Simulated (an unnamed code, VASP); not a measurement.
# TiS2: VASP beside the unnamed code, part 2 of 3

Wanted: the spread between two codes on one cell, functional and k mesh. The cell is taken from a series of runs on this material, whose earlier steps may have relaxed, scaled, displaced or heated it; both programs get it as it stands.

VASP 6.6.1 and the unnamed code.

So far: Starting point; the unnamed code: zone-centre phonons, LDA, pair 1.

### 3. VASP: zone-centre phonons, LDA, pair 1

Level of this step: LDA, no spin polarisation; plane waves and PAW (Ti_sv, S) (VASP).

The same cell, functional (in two slightly different forms), mesh and smearing now go to VASP, with its own data sets.

Lines of VASP's logs that name or quote its potential files are left out.

Input file INCAR:

```
SYSTEM = TiS2
PREC = Accurate
ENCUT = 500
EDIFF = 1E-08
NELM = 120
ISMEAR = 1
SIGMA = 0.2
LREAL = .FALSE.
ALGO = Normal
GGA = PW92
NBANDS = 18
LASPH = .TRUE.
LORBIT = 11
LWAVE = .FALSE.
LCHARG = .FALSE.
ISIF = 2
IBRION = 8
GGA_COMPAT = .FALSE.
NELMDL = -8
KPAR = 2
```

Input file POSCAR:

```
TiS2
1.0
    3.2204966814      0.0000000000      0.0000000000
   -1.6102483407      2.7890319389      0.0000000000
    0.0000000000      0.0000000000     29.5040000000
Ti S
1 2
Direct
    0.0000000000      0.0000000000      0.3389370933
    0.3333333333      0.6666666667      0.3884595257
    0.6666666667      0.3333333333      0.2894146609
```

Input file KPOINTS:

```
Automatic mesh
0
Gamma
15 15 1
0 0 0
```

Potentials, in the order of the species: Ti_sv and S (LDA family, release 64).

Run with:

```
$ mpirun -np 2 vasp_std
```

Numbers of over 12 decimals in the logs are rounded to 6 here.

Output:

```text
[banner, memory and clock lines left out]
running    2 mpi-ranks, on    1 nodes
 distrk:  each k-point on    1 cores,    2 groups
 distr:  one band on    1 cores,    1 groups

 POSCAR found type information on POSCAR TiS
 POSCAR found :  2 types and       3 ions
|                                                                             |
|               ----> ADVICE to this user running VASP <----                  |
|                                                                             |
|     You enforced a specific xc type in the INCAR file but a different       |
|     [... a line on the potential file left out ...]
|     I HOPE YOU KNOW WHAT YOU ARE DOING!                                     |
|                                                                             |

 LDA part: xc-table for (Slater(with rela. corr.)+PW92), standard interpolation
 POSCAR, INCAR and KPOINTS ok, starting setup
 FFT: planning ... GRIDC
 FFT: planning ... GRID_SOFT
 FFT: planning ... GRID
 WAVECAR not read
 entering main loop
       N       E                     dE             d eps       ncg     rms          rms(c)
DAV:   1     0.178707274582E+03    0.17871E+03   -0.10726E+04  1188   0.990E+02
DAV:   2     0.110822059007E+01   -0.17760E+03   -0.17419E+03  1280   0.251E+02
DAV:   3    -0.237335699161E+02   -0.24842E+02   -0.24582E+02  1660   0.880E+01
DAV:   4    -0.248679909079E+02   -0.11344E+01   -0.11323E+01  1302   0.179E+01
DAV:   5    -0.249445459970E+02   -0.76555E-01   -0.76543E-01  1524   0.379E+00
DAV:   6    -0.249453134039E+02   -0.76741E-03   -0.76738E-03  1402   0.473E-01
DAV:   7    -0.249453464222E+02   -0.33018E-04   -0.33018E-04  1480   0.760E-02
DAV:   8    -0.249453466727E+02   -0.25044E-06   -0.24995E-06  1422   0.826E-03    0.158E+01
DAV:   9    -0.227954179583E+02    0.21499E+01   -0.26570E+01  1230   0.452E+01    0.103E+01
DAV:  10    -0.221928385887E+02    0.60258E+00   -0.15962E+01  1298   0.323E+01    0.639E+00
DAV:  11    -0.218195487156E+02    0.37329E+00   -0.33810E+00  1120   0.157E+01    0.218E+00
DAV:  12    -0.217873533129E+02    0.32195E-01   -0.18857E-01  1158   0.385E+00    0.885E-01
DAV:  13    -0.217795799165E+02    0.77734E-02   -0.27586E-02  1252   0.132E+00    0.481E-01
DAV:  14    -0.217798988156E+02   -0.31890E-03   -0.57811E-03  1188   0.566E-01    0.347E-01
[...]
DAV:  25    -0.217793923443E+02   -0.90438E-05   -0.60291E-07  1154   0.430E-03    0.951E-04
DAV:  26    -0.217793949875E+02   -0.26432E-05   -0.10359E-07  1256   0.232E-03    0.583E-04
DAV:  27    -0.217793972329E+02   -0.22454E-05   -0.71678E-08  1054   0.161E-03    0.421E-04
DAV:  28    -0.217793977437E+02   -0.51077E-06   -0.11082E-08  1020   0.948E-04    0.944E-05
DAV:  29    -0.217793979800E+02   -0.23638E-06   -0.13793E-09   848   0.188E-04    0.703E-05
DAV:  30    -0.217793981066E+02   -0.12651E-06   -0.48335E-10   770   0.153E-04    0.528E-05
DAV:  31    -0.217793981266E+02   -0.20020E-07    0.89196E-11   740   0.670E-05    0.143E-05
DAV:  32    -0.217793981323E+02   -0.56898E-08    0.17266E-10   642   0.355E-05
   1 F= -.21779398E+02 E0= -.21779833E+02  d E =0.130547E-02
 Linear response reoptimize wavefunctions to high precision
DAV:   1    -0.217793981341E+02   -0.18881E-08    0.17365E-10   732   0.312E-05
DAV:   2    -0.217793981341E+02    0.16371E-10    0.19337E-10   632   0.116E-05
 Linear response DOF=           4
 Linear response progress:
  Degree of freedom:   1/  4
       N       E                     dE             d eps       ncg     rms          rms(c)
RMM:   1    -0.684875872335E+00   -0.68488E+00    0.14472E+01  2323   0.125E+02
RMM:   2    -0.656846038758E+00    0.28030E-01   -0.28061E-01  3956   0.442E+00    0.251E-01
RMM:   3    -0.654654180514E+00    0.21919E-02   -0.24565E-02  4611   0.104E+00    0.126E-01
RMM:   4    -0.654885155533E+00   -0.23098E-03   -0.15030E-02  5352   0.501E-01    0.322E-02
RMM:   5    -0.656119053134E+00   -0.12339E-02   -0.14810E-03  5663   0.190E-01    0.148E-02
RMM:   6    -0.656698468537E+00   -0.57942E-03   -0.39164E-04  5647   0.858E-02    0.595E-03
RMM:   7    -0.656814927529E+00   -0.11646E-03   -0.92000E-05  5621   0.434E-02    0.429E-03
RMM:   8    -0.656894360461E+00   -0.79433E-04   -0.36516E-05  5695   0.230E-02    0.949E-04
RMM:   9    -0.656894013860E+00    0.34660E-06   -0.21844E-05  6117   0.133E-02    0.419E-04
RMM:  10    -0.656900685659E+00   -0.66718E-05   -0.14005E-05  6033   0.795E-03    0.205E-04
RMM:  11    -0.656906466777E+00   -0.57811E-05   -0.11028E-05  6039   0.531E-03    0.122E-04
RMM:  12    -0.656908209715E+00   -0.17429E-05   -0.96483E-06  6097   0.391E-03    0.463E-05
RMM:  13    -0.656909747230E+00   -0.15375E-05   -0.78623E-06  6064   0.301E-03    0.252E-05
RMM:  14    -0.656909498660E+00    0.24857E-06   -0.68410E-06  6211   0.247E-03    0.352E-05
[...]
RMM:  20    -0.656909869128E+00    0.41681E-06   -0.33869E-06  5387   0.127E-03    0.997E-05
RMM:  21    -0.656910537093E+00   -0.66797E-06   -0.30327E-06  5000   0.120E-03    0.727E-05
RMM:  22    -0.656910621577E+00   -0.84484E-07   -0.27556E-06  5717   0.108E-03    0.807E-05
RMM:  23    -0.656910666679E+00   -0.45102E-07   -0.24623E-06  5803   0.101E-03    0.879E-05
RMM:  24    -0.656910711792E+00   -0.45113E-07   -0.23679E-06  5793   0.940E-04    0.935E-05
[...]
RMM:   1    -0.818108157757E+00   -0.81811E+00    0.20330E+01   976   0.129E+02
RMM:   2    -0.788135258592E+00    0.29973E-01   -0.25575E-01  1582   0.396E+00    0.273E-01
RMM:   3    -0.784724361008E+00    0.34109E-02   -0.29859E-02  1899   0.104E+00    0.147E-01
RMM:   4    -0.784894020632E+00   -0.16966E-03   -0.18762E-02  2104   0.504E-01    0.913E-02
RMM:   5    -0.785833463383E+00   -0.93944E-03   -0.21214E-03  2315   0.202E-01    0.582E-02
RMM:   6    -0.787070149231E+00   -0.12367E-02   -0.43578E-04  2057   0.999E-02    0.147E-02
RMM:   7    -0.787093534981E+00   -0.23386E-04   -0.17944E-04  2269   0.514E-02    0.516E-03
RMM:   8    -0.787036905489E+00    0.56629E-04   -0.68329E-05  2309   0.270E-02    0.299E-03
RMM:   9    -0.786998396767E+00    0.38509E-04   -0.47907E-05  2221   0.178E-02    0.199E-03
RMM:  10    -0.787041667081E+00   -0.43270E-04   -0.26024E-05  2158   0.122E-02    0.635E-04
RMM:  11    -0.787056240602E+00   -0.14574E-04   -0.22059E-05  2253   0.871E-03    0.511E-04
RMM:  12    -0.787065974838E+00   -0.97342E-05   -0.14543E-05  2220   0.677E-03    0.458E-04
RMM:  13    -0.787058493697E+00    0.74811E-05   -0.14169E-05  2278   0.518E-03    0.244E-04
RMM:  14    -0.787054865465E+00    0.36282E-05   -0.89571E-06  2220   0.424E-03    0.838E-05
[...]
RMM:  27    -0.787054455887E+00   -0.11335E-07    0.13644E-06  2427   0.625E-04    0.213E-05
RMM:  28    -0.787054463181E+00   -0.72938E-08   -0.10367E-06  2093   0.570E-04    0.707E-05
RMM:  29    -0.787054473709E+00   -0.10529E-07   -0.14410E-06  2181   0.510E-04    0.879E-05
RMM:  30    -0.787054476270E+00   -0.25606E-08   -0.17593E-06  2154   0.465E-04    0.115E-04
RMM:  31    -0.787054512998E+00   -0.36728E-07   -0.43863E-07  2278   0.425E-04    0.135E-04
RMM:  32    -0.787054505897E+00    0.71013E-08   -0.60478E-07  2140   0.389E-04    0.142E-04
RMM:  33    -0.787054522020E+00   -0.16123E-07    0.44148E-07  2158   0.358E-04    0.159E-04
RMM:  34    -0.787054520606E+00    0.14137E-08   -0.20328E-08  2072   0.328E-04    0.165E-04
 first order change of Fermi-energy   0.67307E-03
 force on displaced ion       1 direction 3 :  -0.000   0.000 -17.045
 Linear response progress:
  Degree of freedom:   3/  4
       N       E                     dE             d eps       ncg     rms          rms(c)
RMM:   1    -0.110068463444E+00   -0.11007E+00   -0.16803E-01  9973   0.199E+00
RMM:   2    -0.937880326311E-01    0.16280E-01   -0.11225E-02  7969   0.646E-01    0.114E-01
RMM:   3    -0.943428882385E-01   -0.55486E-03   -0.13163E-03  8812   0.211E-01    0.535E-02
RMM:   4    -0.947736656186E-01   -0.43078E-03   -0.54949E-04  9743   0.991E-02    0.205E-02
RMM:   5    -0.949252208709E-01   -0.15156E-03   -0.11763E-04 10288   0.450E-02    0.939E-03
RMM:   6    -0.948986217521E-01    0.26599E-04   -0.25991E-05 10231   0.202E-02    0.374E-03
RMM:   7    -0.949087880577E-01   -0.10166E-04   -0.19588E-05 10150   0.102E-02    0.179E-03
RMM:   8    -0.949147893268E-01   -0.60013E-05    0.35017E-06 10353   0.538E-03    0.103E-03
RMM:   9    -0.949162032600E-01   -0.14139E-05   -0.45774E-06 10787   0.290E-03    0.257E-04
RMM:  10    -0.949157016908E-01    0.50157E-06    0.26499E-06 10722   0.150E-03    0.115E-04
RMM:  11    -0.949158412026E-01   -0.13951E-06   -0.32620E-06 10877   0.838E-04    0.102E-04
RMM:  12    -0.949154808748E-01    0.36033E-06    0.28057E-07 10900   0.461E-04    0.415E-05
RMM:  13    -0.949155411165E-01   -0.60242E-07   -0.12648E-06 10765   0.274E-04    0.258E-05
RMM:  14    -0.949155399507E-01    0.11658E-08    0.13859E-07 11101   0.159E-04    0.857E-06
RMM:  15    -0.949155758246E-01   -0.35874E-07   -0.35068E-07 10918   0.972E-05    0.405E-06
RMM:  16    -0.949155892464E-01   -0.13422E-07    0.38761E-08 11098   0.602E-05    0.883E-07
RMM:  17    -0.949155939139E-01   -0.46674E-08   -0.10014E-07 10746   0.402E-05    0.161E-06
RMM:  18    -0.949155999954E-01   -0.60815E-08    0.15046E-08 10748   0.289E-05    0.361E-07
 first order change of Fermi-energy   0.33745E-03
 force on displaced ion       2 direction 1 :  -4.318  -0.000   0.002
 Linear response progress:
  Degree of freedom:   4/  4
       N       E                     dE             d eps       ncg     rms          rms(c)
RMM:   1    -0.174383132952E+00   -0.17438E+00   -0.17599E-01  2382   0.218E+00
RMM:   2    -0.154486495416E+00    0.19897E-01   -0.12591E-02  1970   0.655E-01    0.204E-01
RMM:   3    -0.154856719595E+00   -0.37022E-03   -0.15904E-03  1859   0.282E-01    0.147E-01
RMM:   4    -0.154999113822E+00   -0.14239E-03   -0.84564E-04  1945   0.226E-01    0.793E-02
RMM:   5    -0.155102153015E+00   -0.10304E-03   -0.33980E-04  2024   0.117E-01    0.275E-02
RMM:   6    -0.155136532336E+00   -0.34379E-04   -0.13323E-04  2348   0.573E-02    0.191E-02
RMM:   7    -0.155107116647E+00    0.29416E-04   -0.26265E-05  2346   0.297E-02    0.103E-02
RMM:   8    -0.155096989250E+00    0.10127E-04   -0.60578E-06  2232   0.164E-02    0.356E-03
RMM:   9    -0.155106367428E+00   -0.93782E-05   -0.67528E-06  2434   0.838E-03    0.230E-03
RMM:  10    -0.155104200988E+00    0.21664E-05    0.20470E-06  2433   0.447E-03    0.758E-04
RMM:  11    -0.155101618683E+00    0.25823E-05   -0.86475E-06  2398   0.260E-03    0.351E-04
RMM:  12    -0.155100618686E+00    0.10000E-05   -0.38033E-06  2418   0.134E-03    0.312E-04
RMM:  13    -0.155100208952E+00    0.40973E-06   -0.36055E-06  2221   0.104E-03    0.253E-04
RMM:  14    -0.155099841314E+00    0.36764E-06   -0.12826E-06  2380   0.500E-04    0.133E-04
RMM:  15    -0.155099556946E+00    0.28437E-06   -0.88470E-07  2465   0.275E-04    0.929E-05
RMM:  16    -0.155099325041E+00    0.23190E-06   -0.82924E-07  2264   0.202E-04    0.326E-05
RMM:  17    -0.155099240378E+00    0.84663E-07   -0.17983E-07  2411   0.123E-04    0.155E-05
RMM:  18    -0.155099268438E+00   -0.28060E-07   -0.30694E-07  2320   0.881E-05    0.112E-05
RMM:  19    -0.155099244098E+00    0.24339E-07   -0.46620E-08  2347   0.611E-05    0.109E-05
RMM:  20    -0.155099246427E+00   -0.23284E-08   -0.16762E-07  2358   0.426E-05    0.997E-06
RMM:  21    -0.155099242275E+00    0.41520E-08    0.12208E-07  2410   0.308E-05    0.280E-06
RMM:  22    -0.155099245318E+00   -0.30433E-08   -0.10887E-07  2419   0.221E-05    0.168E-06
RMM:  23    -0.155099244809E+00    0.50867E-09    0.42911E-08  2395   0.179E-05    0.928E-07
 first order change of Fermi-energy  -0.25722E+00
 force on displaced ion       2 direction 3 :  -0.000   0.000 -11.214
 Linear response finished
```

From OUTCAR (step 3):

```text
ion  position               nearest neighbor table
   1  0.000  0.000  0.339-   3 2.36   2 2.36   3 2.36   2 2.36   3 2.36   2 2.36
   2  0.333  0.667  0.388-   1 2.36   1 2.36   1 2.36
   3  0.667  0.333  0.289-   1 2.36   1 2.36   1 2.36

  LATTYP: Found a hexagonal cell.
 ALAT       =     3.2204966814
 C/A-ratio  =     9.1613197959

 Subroutine GETGRP returns: Found 12 space group operations
 (whereof  6 operations were pure point group operations)

The static configuration has the point symmetry C_3v.
 The point group associated with its full space group is D_3d.

 Found     27 irreducible k-points:

   k-points           NKPTS =     27   k-points in BZ     NKDIM =     27   number of bands    NBANDS=     18

   dimension x,y,z NGX =    24 NGY =   24 NGZ =  216
   dimension x,y,z NGXF=    48 NGYF=   48 NGZF=  432

   ENCUT  =  500.0 eV  36.75 Ry    6.06 a.u.   5.87  5.87 53.79*2*pi/ulx,y,z

   NELECT =      24.0000    total number of electrons

 k-points in reciprocal lattice and weights: Automatic mesh
   0.00000000  0.00000000  0.00000000       0.004
   0.06666667  0.00000000  0.00000000       0.027
   0.13333333  0.00000000  0.00000000       0.027
   0.20000000  0.00000000  0.00000000       0.027
   0.26666667  0.00000000  0.00000000       0.027
   0.33333333  0.00000000  0.00000000       0.027
   0.40000000  0.00000000  0.00000000       0.027
   0.46666667  0.00000000  0.00000000       0.027
   0.06666667  0.06666667  0.00000000       0.027
[...]
0.33333333  0.26666667  0.00000000       0.053
   0.33333333  0.33333333  0.00000000       0.009

 average (electrostatic) potential at core
       1 -84.6217       2 -95.0732       3 -95.0732

  Total        1.7012137      1.7012137     -0.0179872      0.0000000      0.0000000      0.0000000
  in kB       10.2851876     10.2851876     -0.1087468      0.0000000      0.0000000      0.0000000
  external PRESSURE =       6.8205428 kB  Pullay stress =       0.0000000 kB

  energy-cutoff  :      500.00
  volume of cell :      265.01
      direct lattice vectors                 reciprocal lattice vectors
     3.220496681  0.000000000  0.000000000     0.310511110  0.179273673  0.000000000
    -1.610248341  2.789031939  0.000000000     0.000000000  0.358547346  0.000000000
     0.000000000  0.000000000 29.504000000     0.000000000  0.000000000  0.033893709

 POSITION                                       TOTAL-FORCE (eV/Angst)
 -----------------------------------------------------------------------------------
      0.00000      0.00000     10.00000         0.000000      0.000000     -0.000000
     -0.00000      1.85935     11.46111        -0.000000     -0.000000      0.003097
      1.61025      0.92968      8.53889         0.000000      0.000000     -0.003097
 -----------------------------------------------------------------------------------
    total drift:                                0.000000     -0.000000      0.000005

 Eigenvectors and eigenvalues of the dynamical matrix
 ----------------------------------------------------

   1 f  =   12.331076 THz    77.478433 2PiTHz  411.320407 cm-1    50.997208 meV
             X         Y         Z           dx          dy          dz
      0.000000  0.000000 10.000000    -0.000000   -0.000000   -0.756424
     -0.000000  1.859355 11.461110    -0.000000   -0.000000    0.462506
      1.610248  0.929677  8.538890     0.000000    0.000000    0.462506

   2 f  =   10.290359 THz    64.656232 2PiTHz  343.249426 cm-1    42.557486 meV
             X         Y         Z           dx          dy          dz
      0.000000  0.000000 10.000000    -0.000000   -0.000000   -0.000000
     -0.000000  1.859355 11.461110    -0.000000   -0.000000    0.707107
      1.610248  0.929677  8.538890     0.000000    0.000000   -0.707107

   3 f  =    7.317300 THz    45.975950 2PiTHz  244.078845 cm-1    30.261906 meV
             X         Y         Z           dx          dy          dz
      0.000000  0.000000 10.000000    -0.000000    0.000000   -0.000000
     -0.000000  1.859355 11.461110    -0.000008   -0.707107   -0.000000
      1.610248  0.929677  8.538890     0.000008    0.707107   -0.000000

   4 f  =    7.317300 THz    45.975950 2PiTHz  244.078845 cm-1    30.261906 meV
             X         Y         Z           dx          dy          dz
      0.000000  0.000000 10.000000     0.000000   -0.000000    0.000000
     -0.000000  1.859355 11.461110    -0.707107    0.000008    0.000000
      1.610248  0.929677  8.538890     0.707107   -0.000008    0.000000

   5 f  =    5.365132 THz    33.710122 2PiTHz  178.961557 cm-1    22.188395 meV
             X         Y         Z           dx          dy          dz
      0.000000  0.000000 10.000000     0.000021    0.757106    0.000000
     -0.000000  1.859355 11.461110    -0.000013   -0.461948    0.000000
      1.610248  0.929677  8.538890    -0.000013   -0.461948    0.000000

   6 f  =    5.365132 THz    33.710122 2PiTHz  178.961557 cm-1    22.188395 meV
             X         Y         Z           dx          dy          dz
      0.000000  0.000000 10.000000     0.757106   -0.000021    0.000000
     -0.000000  1.859355 11.461110    -0.461948    0.000013   -0.000000
      1.610248  0.929677  8.538890    -0.461948    0.000013   -0.000000

   7 f/i=    0.003596 THz     0.022592 2PiTHz    0.119935 cm-1     0.014870 meV
             X         Y         Z           dx          dy          dz
      0.000000  0.000000 10.000000    -0.652541   -0.031334   -0.000000
     -0.000000  1.859355 11.461110    -0.534738   -0.025677   -0.000000
      1.610248  0.929677  8.538890    -0.534738   -0.025677   -0.000000

   8 f/i=    0.003596 THz     0.022592 2PiTHz    0.119935 cm-1     0.014870 meV
             X         Y         Z           dx          dy          dz
      0.000000  0.000000 10.000000     0.031334   -0.652541    0.000000
     -0.000000  1.859355 11.461110     0.025677   -0.534738    0.000000
      1.610248  0.929677  8.538890     0.025677   -0.534738    0.000000

   9 f/i=    0.004599 THz     0.028895 2PiTHz    0.153400 cm-1     0.019019 meV
             X         Y         Z           dx          dy          dz
      0.000000  0.000000 10.000000    -0.000000    0.000000    0.654082
     -0.000000  1.859355 11.461110    -0.000000    0.000000    0.534872
      1.610248  0.929677  8.538890    -0.000000    0.000000    0.534872

 ELASTIC MODULI CONTR FROM IONIC RELAXATION (kBar)
 Direction    XX          YY          ZZ          XY          YZ          ZX
 --------------------------------------------------------------------------------
 XX        -108.7618    -70.6904   -179.1070      0.0000     60.4339     -0.0000
 YY         -70.6904   -108.7618   -179.1070     -0.0000    -60.4339      0.0000
 ZZ        -179.1070   -179.1070   -357.5251     -0.0000      0.0000      0.0000
 XY           0.0000     -0.0000     -0.0000    -19.0357     -0.0000     53.0249
 YZ          60.4339    -60.4339      0.0000     -0.0000   -191.8634      0.0000
 ZX          -0.0000      0.0000      0.0000     53.0249      0.0000   -147.7034
 --------------------------------------------------------------------------------
```

This run has no spin polarisation, so a moment on Ti, if there is one, isn't seen.

### 4. Comparison

Known differences besides the potentials themselves: the unnamed code cuts the interaction across the vacuum, VASP repeats the sheet without a dipole correction; the cutoff is 420 eV in the unnamed code and 500 eV in VASP; VASP's log shows a relativistic correction to its local exchange, the unnamed code's none. Total energies have different zeros and are not compared.

Compared:

```tsv
quantity	unnamed code	VASP	difference
optical mode 1 to 2 (cm⁻¹)	178.7	179.0	-0.17 %
optical mode 3 to 4 (cm⁻¹)	244.0	244.1	-0.02 %
optical mode 5 (cm⁻¹)	343.8	343.2	+0.17 %
optical mode 6 (cm⁻¹)	410.9	411.3	-0.11 %
```

Modes are paired by rising frequency, not by their patterns, so a pair may set unlike modes beside each other; they are those without the splitting of longitudinal modes. Where the cell holds vacuum, a pressure given here is an average over it and none of the material.

[end of part 2 of 3]

[Lines on the potential files, build, host, timing and source positions are cut from VASP's logs without a mark.]

[Logs are printed without paths, hosts, clocks, repeated set-up lines and the standing remarks that a program may print on its own settings, such as how far it seeks lower states.]

[Hosts, paths, dates, database ids (printed as entryN), source tags and the programs' standing remarks are cut or masked in the printed files.]

[VASP runs that did not converge can be left out without a line of their own.]
